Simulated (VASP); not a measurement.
Input of a VASP 6.6.1 run:

Contents of INCAR:

```
SYSTEM = HoTe
  PREC = Accurate
  ENCUT = 520
  EDIFF = 1E-7
  ISMEAR = 0
  SIGMA = 0.05
  LREAL = .False.
  LASPH = .True.
  NELM = 120
  ALGO = Normal
  ISIF = 2
  LWAVE = .False.
  LCHARG = .False.
  ISPIN = 2
  MAGMOM = 1.3 0
  LORBIT = 11
  LMAXMIX = 6
  LDAU = .True.
  LDAUTYPE = 2
  LDAUL = 3 -1
  LDAUU = 3 0
  LDAUJ = 0 0
  LDAUPRINT = 1
  METAGGA = R2SCAN
  LMIXTAU = .True.
```

Contents of KPOINTS:

```
regular mesh
0
Gamma
  5 5 5
  0 0 0
```

File POSCAR:

```
HoTe
1.0
    0.0000000000      3.0359996100      3.0359996100
    3.0359996100      0.0000000000      3.0359996100
    3.0359996100      3.0359996100      0.0000000000
Ho Te
1 1
Direct
    0.5000000000      0.5000000000      0.5000000000
    0.0000000000      0.0000000000      0.0000000000
```

Potentials or basis: VASP PAW PBE potentials, release 64 (Ho, Te).

The run is started by

```console
$ cat potpaw_PBE.64/Ho/POTCAR potpaw_PBE.64/Te/POTCAR > POTCAR
$ mpirun -np 1 vasp_std > vasp.out
```

Problem. Estimate the site moments.

Solution. Ho +3.80; Te -0.03 μB.

Problem. Predict the pressure.

Solution. 2.5 GPa.

Problem. Estimate the net moment.

Solution. 3.82 μB per cell.

Eigenvalues of the final occupation matrices:
| site | spin | trace | eigenvalues |
| --- | --- | --- | --- |
| site 1 f | 1 | 6.95 | 0.99 0.99 0.99 0.99 0.99 0.99 0.99 |
| site 1 f | 2 | 3.13 | 0.00 0.05 0.05 0.05 0.99 0.99 0.99 |

Caveat: the magnetic or orbital state may not be the lowest; the bands computed are all filled at some k points, so no gap is given; the PAW data sets were made with another functional, which shifts forces and pressure a little; spin-orbit coupling is left out, which moves the levels of the heavy elements. The state reached can hang on the start; a lower one may exist.

Run time: the r2SCAN+U single point behind this (2 atoms in its input) took 2 min on one MPI rank of AMD EPYC 9R45 (Zen 5). The host was shared, so the time is rough.
